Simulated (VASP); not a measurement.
Level of theory: PBE GGA with D4 dispersion, VASP's PBE PAW potentials (set 64) (plane waves; VASP).

VASP ran on this input.

File POSCAR:
```
Zn
1.0
  1.3327696070  -2.3084251022   0.0000000000
  1.3327696070   2.3084251022   0.0000000000
  0.0000000000   0.0000000000   4.6786845591
Zn
2
Cart
  1.3327696070   0.7694765730   1.1696711398
  1.3327696070  -0.7694765730   3.5090134193
```

**KPOINTS**
```
k-points along high-symmetry lines
10
Line-mode
Reciprocal
  0.000000   0.000000   0.000000 ! GAMMA
 -0.000000   0.500000   0.000000 ! M

 -0.000000   0.500000   0.000000 ! M
 -0.333333   0.666667   0.000000 ! K

 -0.333333   0.666667   0.000000 ! K
  0.000000   0.000000   0.000000 ! GAMMA

  0.000000   0.000000   0.000000 ! GAMMA
  0.000000   0.000000   0.500000 ! A

  0.000000   0.000000   0.500000 ! A
 -0.000000   0.500000   0.500000 ! L

 -0.000000   0.500000   0.500000 ! L
 -0.333333   0.666667   0.500000 ! H

 -0.333333   0.666667   0.500000 ! H
  0.000000   0.000000   0.500000 ! A

 -0.000000   0.500000   0.500000 ! L
 -0.000000   0.500000   0.000000 ! M

 -0.333333   0.666667   0.500000 ! H
 -0.333333   0.666667   0.000000 ! K
```

**INCAR**
```
ALGO=Normal
EDIFF=1E-7
ENCUT=520
GGA=PE
ICHARG=11
ISMEAR=0
IVDW=13
LASPH=T
LCHARG=F
LMAXMIX=4
LORBIT=11
LREAL=F
LWAVE=F
NELM=100
PREC=Accurate
SIGMA=0.05
SYSTEM=Zn
```

POTCAR, in this order: Zn (PBE.64 set). Program: vasp_std. Read from the step before: CHGCAR.

Output of the run:

### OSZICAR
```
       N       E                     dE             d eps       ncg     rms          rms(c)
DAV:   1     0.960090169057E+02    0.96009E+02   -0.13107E+04  2928   0.244E+03
DAV:   2     0.143992958835E+01   -0.94569E+02   -0.92875E+02  3000   0.302E+02
DAV:   3    -0.114909748253E+01   -0.25890E+01   -0.25853E+01  3496   0.603E+01
DAV:   4    -0.115632755505E+01   -0.72301E-02   -0.72298E-02  3472   0.326E+00
DAV:   5    -0.115633824387E+01   -0.10689E-04   -0.10689E-04  3456   0.102E-01
DAV:   6    -0.115633827733E+01   -0.33464E-07   -0.33209E-07  3424   0.524E-03
   1 F= -.18305499E+01 E0= -.18302722E+01  d E =-.555260E-03
```

File OUTCAR:
```
 val. band max:        3.4322289088   @ k =  -0.3333   0.6667   0.2222

 cond. band min:       3.5254173679   @ k =  -0.3333   0.6667   0.1667



 k-point     1 :       0.0000    0.0000    0.0000
  band No.  band energies     occupation
      1      -7.3210      2.00000
      2      -5.2362      2.00000
      3      -4.4616      2.00000
      4      -4.2865      2.00000
      5      -4.2864      2.00000
      6      -4.2143      2.00000
      7      -4.2143      2.00000
      8      -3.9527      2.00000
      9      -3.9527      2.00000
     10      -3.6545      2.00000
     11      -3.6545      2.00000
     12      -0.1115      2.00000
     13       1.2083      2.00000
     14      19.6788      0.00000
     15      20.4998      0.00000
     16      20.4999      0.00000

 k-point     2 :       0.0000    0.0556    0.0000
  band No.  band energies     occupation
      1      -7.2300      2.00000
      2      -5.1990      2.00000
      3      -4.4570      2.00000
      4      -4.2912      2.00000
      5      -4.2646      2.00000
      6      -4.2237      2.00000
      7      -4.1941      2.00000
      8      -3.9713      2.00000
      9      -3.9627      2.00000
     10      -3.7109      2.00000
     11      -3.6520      2.00000
     12       0.0410      2.00000
     13       1.2566      2.00000
     14      18.8064      0.00000
     15      19.6078      0.00000
     16      19.7743      0.00000

 k-point     3 :       0.0000    0.1111    0.0000
  band No.  band energies     occupation
      1      -6.9602      2.00000
      2      -5.0973      2.00000
      3      -4.4541      2.00000
      4      -4.2966      2.00000
      5      -4.2399      2.00000
      6      -4.2012      2.00000
      7      -4.1353      2.00000
      8      -4.0382      2.00000
      9      -3.9901      2.00000
     10      -3.8383      2.00000
     11      -3.6460      2.00000
     12       0.4689      2.00000
     13       1.4073      2.00000
     14      16.1873      0.00000
...
```

The density is held fixed in this step, so its total energy and stress have no physical meaning.

Zn is a metal: the "val. band max" and "cond. band min" in OUTCAR are only the sampled levels just below and above the Fermi level, not the edges of a gap.

The crystal is Zn in the hcp structure. It was relaxed first, which changed the volume by -5 %.
